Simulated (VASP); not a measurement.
Given:

```xyz
18
Lattice="6.9902 0.0000 0.0000 0.0000 2.8537 0.0000 0.0000 0.0000 29.7756" Properties=species:S:1:pos:R:3 pbc="T T T"
Al     4.6894     0.7134     7.9317
Al     6.9651     2.1403     8.7082
Al     2.3097     0.7134     9.3833
Al     4.6548     2.1403    10.3791
Al     0.0172     0.7134    11.1732
Al     2.3405     2.1403    11.9394
Al     4.6696     0.7134    12.8230
Al     0.0194     2.1403    13.6624
Al     2.3423     0.7134    14.4759
Al     4.6478     2.1403    15.2997
Al     6.9708     0.7134    16.1132
Al     2.3206     2.1403    16.9526
Al     4.6497     0.7134    17.8362
Al     6.9729     2.1403    18.6024
Al     2.3353     0.7134    19.3965
Al     4.6804     2.1403    20.3924
Al     0.0251     0.7134    21.0675
Al     2.3007     2.1403    21.8440
```

Calculation: PBE GGA, VASP's PBE PAW potentials (set 64) (plane waves; VASP). Run with PREC = Normal, LREAL = Auto, 400 eV cut-off, 4×10×1 Γ-centred mesh, first-order Methfessel-Paxton smearing of 0.10 eV, potentials Al.

Task: What does the run give for the energy per atom (σ→0), band gap (on the k-mesh) with the smallest direct gap where there is one?

Result: 
```
Item                                                        Result
------------------------  ----------------------------------------
band gap (on the k-mesh)  none (metal, semimetal or under 0.01 eV)
energy per atom (σ→0)                               -3.618 eV/atom
```

Total energies compare only between runs with the same potentials, cut-off and functional.

The cell is a thin slab with vacuum, built from Al (fcc): (211) face.
